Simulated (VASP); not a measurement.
Space group I4/mmm (No. 139); a = b = 3.2368 Å, c = 5.0091 Å, α = β = γ = 90.00°

| atom | site | symmetry | x | y | z |
|---|---|---|---|---|---|
| In | 2a | 4/mmm | 0.0000 | 0.0000 | 0.0000 |
(The calculation used a cell of 1 atom; values per cell refer to that cell.)

Level of theory: r2SCAN meta-GGA, VASP's PBE PAW potentials (set 64) (plane waves; VASP 6.6.1). Numerical set-up: 480 eV cut-off, 14×14×14 Γ-centred mesh, first-order Methfessel-Paxton smearing of 0.10 eV, potentials In_d.

Each relaxation starts from this cell; other phases were not tried.

Task: The cell is relaxed at 1 GPa. What happens?

Result: The volume per atom goes from 26.24 to 25.70 Å³ (-2.1 %), and the cell becomes a = b = 3.215 Å, c = 4.974 Å, α = β = γ = 90.00°, space group I4/mmm.

Task: The cell is relaxed at 20 GPa. What happens?

Result: The volume per atom goes from 26.24 to 20.50 Å³ (-21.9 %), and the cell becomes a = 2.9812 Å, b = 2.9812 Å, c = 4.6133 Å, α = 90.00°, β = 90.00°, γ = 90.00°, space group I4/mmm.

Failed runs are left out, and for metals the shear rows, which the mesh's noise covers.

The compound is In in the bct structure.
